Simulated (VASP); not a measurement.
All values below come from PBEsol GGA, VASP's PBE PAW potentials (set 64) (plane waves; VASP 6.6.1).

A VASP calculation is set up with these files.

INCAR:
```
! general
SYSTEM   =  ZnF2(110) slab
PREC     =  Normal
ENCUT    =  450
LREAL    =  Auto
LASPH    =  .TRUE.

! electronic loop
EDIFF    =  1E-5
NELM     =  100
NELMIN   =  4
ALGO     =  Normal
LMAXMIX  =  4

! smearing
ISMEAR   =  0
SIGMA    =  0.05

! functional
GGA      =  PS

! ions
IBRION   =  2
NSW      =  50
ISIF     =  2
EDIFFG   =  -0.03

! output
LWAVE    =  .TRUE.
LCHARG   =  .FALSE.

! other
LDIPOL   =  .TRUE.
IDIPOL   =  3
DIPOL    =  0.5 0.5 0.5
```

POSCAR:
```
ZnF2(110) slab
1
    3.1427542821     0.0000000000     0.0000000000
    0.0000000000     6.6779716626     0.0000000000
    0.0000000000     0.0000000000    25.0872942961
F Zn
12 6
Direct
  0.0000000000   0.5000000000   0.3144660000
  0.0000000000   0.0000000000   0.4475610000
  0.5000000000   0.8030000000   0.3669050000
  0.5000000000   0.1970000000   0.3669050000
  0.0000000000   0.5000000000   0.4193450000
  0.0000000000   0.5000000000   0.5806550000
  0.5000000000   0.3030000000   0.5000000000
  0.5000000000   0.6970000000   0.5000000000
  0.0000000000   0.0000000000   0.5524390000
  0.5000000000   0.8030000000   0.6330950000
  0.5000000000   0.1970000000   0.6330950000
  0.0000000000   0.5000000000   0.6855340000
  0.0000000000   0.0000000000   0.3669050000
  0.5000000000   0.5000000000   0.3669050000
  0.0000000000   0.5000000000   0.5000000000
  0.5000000000   0.0000000000   0.5000000000
  0.0000000000   0.0000000000   0.6330950000
  0.5000000000   0.5000000000   0.6330950000
```

KPOINTS:
```
kpoints
0
gamma
6 3 1
0 0 0
```

POTCAR, in this order: F Zn (PBE.64 set). Program: vasp_std.

Output of the run:

### OSZICAR
```
...
  10 F= -.72870776E+02 E0= -.72870776E+02  d E =-.925309E-02
       N       E                     dE             d eps       ncg     rms          rms(c)
DAV:   1    -0.728706621171E+02    0.11503E-03   -0.14223E+00  1488   0.472E+00    0.193E-01
DAV:   2    -0.728742268512E+02   -0.35647E-02   -0.37895E-02  1622   0.726E-01    0.873E-02
DAV:   3    -0.728742085436E+02    0.18308E-04   -0.30574E-04  1840   0.161E-01    0.555E-02
DAV:   4    -0.728742060153E+02    0.25283E-05   -0.98983E-05  1950   0.109E-01
  11 F= -.72874206E+02 E0= -.72874206E+02  d E =-.342970E-02
       N       E                     dE             d eps       ncg     rms          rms(c)
DAV:   1    -0.728490027765E+02    0.25206E-01   -0.12791E+01  1488   0.142E+01    0.574E-01
DAV:   2    -0.728809751594E+02   -0.31972E-01   -0.34169E-01  1597   0.224E+00    0.268E-01
DAV:   3    -0.728807574467E+02    0.21771E-03   -0.34443E-03  1840   0.556E-01    0.177E-01
DAV:   4    -0.728806036313E+02    0.15382E-03   -0.10568E-03  1934   0.335E-01    0.825E-02
DAV:   5    -0.728806462410E+02   -0.42610E-04   -0.54793E-04  1892   0.163E-01    0.431E-02
DAV:   6    -0.728806393239E+02    0.69171E-05   -0.24825E-04  1923   0.149E-01    0.234E-02
DAV:   7    -0.728806416818E+02   -0.23579E-05   -0.53325E-05  1820   0.776E-02
  12 F= -.72880642E+02 E0= -.72880642E+02  d E =-.986537E-02
       N       E                     dE             d eps       ncg     rms          rms(c)
DAV:   1    -0.727451302014E+02    0.13551E+00   -0.51260E+01  1488   0.284E+01    0.118E+00
DAV:   2    -0.728802568394E+02   -0.13513E+00   -0.14496E+00  1542   0.479E+00    0.583E-01
DAV:   3    -0.728787884156E+02    0.14684E-02   -0.16775E-02  1883   0.143E+00    0.379E-01
DAV:   4    -0.728779103991E+02    0.87802E-03   -0.65260E-03  1862   0.630E-01    0.177E-01
DAV:   5    -0.728780632320E+02   -0.15283E-03   -0.23336E-03  1713   0.292E-01    0.934E-02
DAV:   6    -0.728780298722E+02    0.33360E-04   -0.75683E-04  2083   0.300E-01    0.414E-02
DAV:   7    -0.728780488209E+02   -0.18949E-04   -0.25654E-04  2118   0.139E-01    0.291E-02
DAV:   8    -0.728780504592E+02   -0.16383E-05   -0.70089E-05  1600   0.589E-02
  13 F= -.72878050E+02 E0= -.72878050E+02  d E =-.727414E-02
       N       E                     dE             d eps       ncg     rms          rms(c)
DAV:   1    -0.728349684899E+02    0.43080E-01   -0.18478E+01  1488   0.170E+01    0.675E-01
DAV:   2    -0.728822435278E+02   -0.47275E-01   -0.50048E-01  1565   0.267E+00    0.296E-01
DAV:   3    -0.728819752551E+02    0.26827E-03   -0.40588E-03  1699   0.482E-01    0.212E-01
DAV:   4    -0.728818384449E+02    0.13681E-03   -0.14321E-03  2103   0.516E-01    0.706E-02
DAV:   5    -0.728819191037E+02   -0.80659E-04   -0.83002E-04  1710   0.162E-01    0.395E-02
DAV:   6    -0.728819132328E+02    0.58709E-05   -0.21665E-04  1894   0.152E-01    0.207E-02
DAV:   7    -0.728819149319E+02   -0.16991E-05   -0.30740E-05  1388   0.534E-02
  14 F= -.72881915E+02 E0= -.72881915E+02  d E =-.111386E-01
       N       E                     dE             d eps       ncg     rms          rms(c)
DAV:   1    -0.728755101285E+02    0.64031E-02   -0.24457E+00  1498   0.641E+00    0.251E-01
DAV:   2    -0.728832231309E+02   -0.77130E-02   -0.81316E-02  1591   0.111E+00    0.118E-01
DAV:   3    -0.728831194791E+02    0.10365E-03   -0.68294E-04  1680   0.216E-01    0.850E-02
DAV:   4    -0.728830517483E+02    0.67731E-04   -0.16525E-04  2070   0.235E-01    0.443E-02
DAV:   5    -0.728830323726E+02    0.19376E-04   -0.18362E-04  2140   0.195E-01    0.142E-02
DAV:   6    -0.728830459109E+02   -0.13538E-04   -0.17891E-04  1644   0.847E-02    0.133E-02
DAV:   7    -0.728830447312E+02    0.11797E-05   -0.68079E-06  1019   0.223E-02
  15 F= -.72883045E+02 E0= -.72883045E+02  d E =-.112980E-02
       N       E                     dE             d eps       ncg     rms          rms(c)
DAV:   1    -0.728733563894E+02    0.96895E-02   -0.31946E+00  1488   0.733E+00    0.297E-01
DAV:   2    -0.728834504996E+02   -0.10094E-01   -0.10687E-01  1519   0.128E+00    0.133E-01
DAV:   3    -0.728833401127E+02    0.11039E-03   -0.95837E-04  1670   0.262E-01    0.947E-02
DAV:   4    -0.728832685424E+02    0.71570E-04   -0.21574E-04  2073   0.269E-01    0.500E-02
DAV:   5    -0.728832438872E+02    0.24655E-04   -0.22337E-04  2179   0.227E-01    0.159E-02
DAV:   6    -0.728832626197E+02   -0.18732E-04   -0.23372E-04  1638   0.944E-02    0.154E-02
DAV:   7    -0.728832617487E+02    0.87104E-06   -0.83098E-06  1040   0.239E-02
  16 F= -.72883262E+02 E0= -.72883262E+02  d E =-.134682E-02
       N       E                     dE             d eps       ncg     rms          rms(c)
DAV:   1    -0.728830033348E+02    0.25928E-03   -0.94014E-02  1508   0.126E+00    0.464E-02
DAV:   2    -0.728833050088E+02   -0.30167E-03   -0.31049E-03  1635   0.207E-01    0.234E-02
DAV:   3    -0.728833054767E+02   -0.46787E-06   -0.13752E-05  1267   0.255E-02    0.163E-02
DAV:   4    -0.728833130653E+02   -0.75886E-05   -0.12155E-05  1043   0.276E-02
  17 F= -.72883313E+02 E0= -.72883313E+02  d E =-.139813E-02
       N       E                     dE             d eps       ncg     rms          rms(c)
DAV:   1    -0.728816006555E+02    0.17048E-02   -0.54711E-01  1498   0.303E+00    0.124E-01
DAV:   2    -0.728833116564E+02   -0.17110E-02   -0.18178E-02  1611   0.516E-01    0.520E-02
DAV:   3    -0.728833048685E+02    0.67879E-05   -0.14204E-04  1643   0.800E-02    0.387E-02
DAV:   4    -0.728832984158E+02    0.64527E-05   -0.20810E-05  1275   0.115E-01
  18 F= -.72883298E+02 E0= -.72883298E+02  d E =-.138348E-02
       N       E                     dE             d eps       ncg     rms          rms(c)
DAV:   1    -0.728828211522E+02    0.48372E-03   -0.13352E-01  1575   0.150E+00    0.624E-02
DAV:   2    -0.728832120069E+02   -0.39085E-03   -0.42296E-03  1619   0.246E-01    0.269E-02
DAV:   3    -0.728832098955E+02    0.21114E-05   -0.19452E-05  1283   0.598E-02    0.174E-02
DAV:   4    -0.728832076079E+02    0.22877E-05   -0.99067E-06  1005   0.555E-02
  19 F= -.72883208E+02 E0= -.72883208E+02  d E =-.129268E-02
       N       E                     dE             d eps       ncg     rms          rms(c)
DAV:   1    -0.728832736755E+02   -0.63780E-04   -0.13692E-01  1528   0.143E+00    0.609E-02
DAV:   2    -0.728835483590E+02   -0.27468E-03   -0.30205E-03  1641   0.237E-01    0.385E-02
DAV:   3    -0.728835442051E+02    0.41539E-05   -0.79472E-05  1651   0.462E-02    0.323E-02
DAV:   4    -0.728835374290E+02    0.67760E-05   -0.61935E-06  1067   0.690E-02
  20 F= -.72883537E+02 E0= -.72883537E+02  d E =-.329821E-03
       N       E                     dE             d eps       ncg     rms          rms(c)
DAV:   1    -0.728830787028E+02    0.46550E-03   -0.26509E-01  1508   0.198E+00    0.838E-02
DAV:   2    -0.728835935024E+02   -0.51480E-03   -0.57885E-03  1627   0.308E-01    0.562E-02
DAV:   3    -0.728835820485E+02    0.11454E-04   -0.12471E-04  1968   0.754E-02    0.422E-02
DAV:   4    -0.728835648790E+02    0.17169E-04   -0.41597E-05  1937   0.869E-02    0.158E-02
DAV:   5    -0.728835617317E+02    0.31473E-05   -0.28148E-05  1486   0.530E-02
  21 F= -.72883562E+02 E0= -.72883562E+02  d E =-.354124E-03
       N       E                     dE             d eps       ncg     rms          rms(c)
DAV:   1    -0.728835457580E+02    0.19121E-04   -0.34985E-02  1508   0.721E-01    0.285E-02
DAV:   2    -0.728836177494E+02   -0.71991E-04   -0.76105E-04  1611   0.110E-01    0.210E-02
DAV:   3    -0.728836165475E+02    0.12019E-05   -0.11000E-05  1123   0.219E-02    0.158E-02
DAV:   4    -0.728836160735E+02    0.47397E-06   -0.53966E-06  1025   0.373E-02
  22 F= -.72883616E+02 E0= -.72883616E+02  d E =-.408466E-03
```

**OUTCAR**
```
------------------------ aborting loop because EDIFF is reached ----------------------------------------
  FORCE on cell =-STRESS in cart. coord.  units (eV):
  Direction    XX          YY          ZZ          XY          YZ          ZX
  --------------------------------------------------------------------------------------
  Total       -6.9953981     -3.0783946     -3.8856789      0.0000000      0.0000000      0.0000000
  in kB      -21.2869871     -9.3675505    -11.8241156      0.0000000      0.0000000      0.0000000
  external PRESSURE =     -14.1595511 kB  Pullay stress =       0.0000000 kB
  volume of cell :      526.51
      direct lattice vectors                 reciprocal lattice vectors
     3.142754282  0.000000000  0.000000000     0.318192232  0.000000000  0.000000000
     0.000000000  6.677971663  0.000000000     0.000000000  0.149746068  0.000000000
     0.000000000  0.000000000 25.087294296     0.000000000  0.000000000  0.039860815
 POSITION                                       TOTAL-FORCE (eV/Angst)
 -----------------------------------------------------------------------------------
      0.00000      3.33899      7.94662        -0.000000     -0.000000     -0.008431
      0.00000      0.00000     11.23797        -0.000000     -0.000000      0.011963
      1.57138      5.44584      9.05034         0.000000     -0.001498     -0.011287
      1.57138      1.23214      9.05034        -0.000000      0.001498     -0.011287
      0.00000      3.33899     10.52364         0.000000     -0.000000     -0.029737
      0.00000      3.33899     14.56366        -0.000000     -0.000000      0.029737
      1.57138      2.00577     12.54365        -0.000000     -0.019642      0.000000
      1.57138      4.67220     12.54365        -0.000000      0.019642      0.000000
      0.00000      0.00000     13.84932        -0.000000     -0.000000     -0.011963
      1.57138      5.44584     16.03696        -0.000000     -0.001498      0.011287
      1.57138      1.23214     16.03696        -0.000000      0.001498      0.011287
      0.00000      3.33899     17.14067        -0.000000     -0.000000      0.008431
      0.00000      0.00000      9.26323        -0.000000     -0.000000      0.003942
      1.57138      3.33899      9.08458        -0.000000     -0.000000     -0.006908
      0.00000      3.33899     12.54365        -0.000000     -0.000000      0.000000
      1.57138      0.00000     12.54365        -0.000000     -0.000000      0.000000
      0.00000      0.00000     15.82407        -0.000000     -0.000000     -0.003942
      1.57138      3.33899     16.00272        -0.000000      0.000000      0.006908
 -----------------------------------------------------------------------------------
    total drift:                                0.000000      0.000000      0.000000
  FREE ENERGIE OF THE ION-ELECTRON SYSTEM (eV)
  ---------------------------------------------------
  free  energy   TOTEN  =       -72.8836160735 eV

  energy  without entropy=      -72.8836160735  energy(sigma->0) =      -72.88361607

 reached required accuracy - stopping structural energy minimisation
```
(Selected blocks of OUTCAR.)

**CONTCAR**
```
ZnF2(110) slab
   1.00000000000000
     3.1427542820999999    0.0000000000000000    0.0000000000000000
     0.0000000000000000    6.6779716626000001    0.0000000000000000
     0.0000000000000000    0.0000000000000000   25.0872942961000014
  F               Zn
    12     6
Direct
     0.0000000000000000    0.5000000000000000    0.3167588439600983
     0.0000000000000000    0.0000000000000000    0.4479547386214936
     0.5000000000000000    0.8154925305753719    0.3607538772535152
     0.5000000000000000    0.1845074694246279    0.3607538772535152
     0.0000000000000000    0.5000000000000000    0.4194807227099702
     0.0000000000000000    0.5000000000000000    0.5805192772900294
     0.5000000000000000    0.3003568100164186    0.5000000000000000
     0.5000000000000000    0.6996431899835811    0.5000000000000000
     0.0000000000000000    0.0000000000000000    0.5520452613785065
     0.5000000000000000    0.8154925305753719    0.6392461227464848
     0.5000000000000000    0.1845074694246279    0.6392461227464848
     0.0000000000000000    0.5000000000000000    0.6832411560399018
     0.0000000000000000    0.0000000000000000    0.3692397393653112
     0.5000000000000000    0.5000000000000000    0.3621186678456107
     0.0000000000000000    0.5000000000000000    0.5000000000000000
     0.5000000000000000    0.0000000000000000    0.5000000000000000
     0.0000000000000000    0.0000000000000000    0.6307602606346887
     0.5000000000000000    0.5000000000000000    0.6378813321543894
```

File OUTCAR:
```
 val. band max:       -5.1411939559   @ k =   0.0000   0.3333   0.0000

 cond. band min:      -2.1543831088   @ k =   0.0000   0.0000   0.0000


 Fermi energy:        -4.8482836310

 k-point     1 :       0.0000    0.0000    0.0000
  band No.  band energies     occupation
      1     -27.5572      2.00000
      2     -27.3829      2.00000
      3     -27.2641      2.00000
      4     -27.0424      2.00000
      5     -26.9055      2.00000
      6     -26.8181      2.00000
      7     -26.8175      2.00000
      8     -26.6262      2.00000
      9     -26.2524      2.00000
     10     -26.2256      2.00000
     11     -25.4290      2.00000
     12     -25.4283      2.00000
     13     -11.9091      2.00000
     14     -11.6194      2.00000
     15     -11.5870      2.00000
     16     -11.3714      2.00000
     17     -10.8154      2.00000
     18     -10.8153      2.00000
     19     -10.5691      2.00000
     20     -10.4588      2.00000
     21     -10.2637      2.00000
     22     -10.1781      2.00000
     23     -10.1328      2.00000
     24     -10.0177      2.00000
     25      -9.9848      2.00000
     26      -9.6743      2.00000
     27      -9.6636      2.00000
     28      -9.5777      2.00000
     29      -9.5046      2.00000
     30      -9.4335      2.00000
     31      -9.3136      2.00000
     32      -9.0472      2.00000
     33      -9.0374      2.00000
     34      -9.0334      2.00000
     35      -9.0186      2.00000
     36      -8.8940      2.00000
     37      -8.8379      2.00000
     38      -8.8322      2.00000
     39      -8.8159      2.00000
     40      -8.8135      2.00000
     41      -8.7948      2.00000
     42      -8.7476      2.00000
     43      -8.7190      2.00000
     44      -8.6053      2.00000
     45      -8.5579      2.00000
     46      -8.5473      2.00000
     47      -8.4379      2.00000
     48      -8.4035      2.00000
     49      -8.3926      2.00000
     50      -8.2049      2.00000
     51      -8.2049      2.00000
...
```

At this cut-off the stress carries a Pulay error, which pulls relaxed volumes low.

The cell is a thin slab with vacuum, built from ZnF2 (rutile): (110) face.
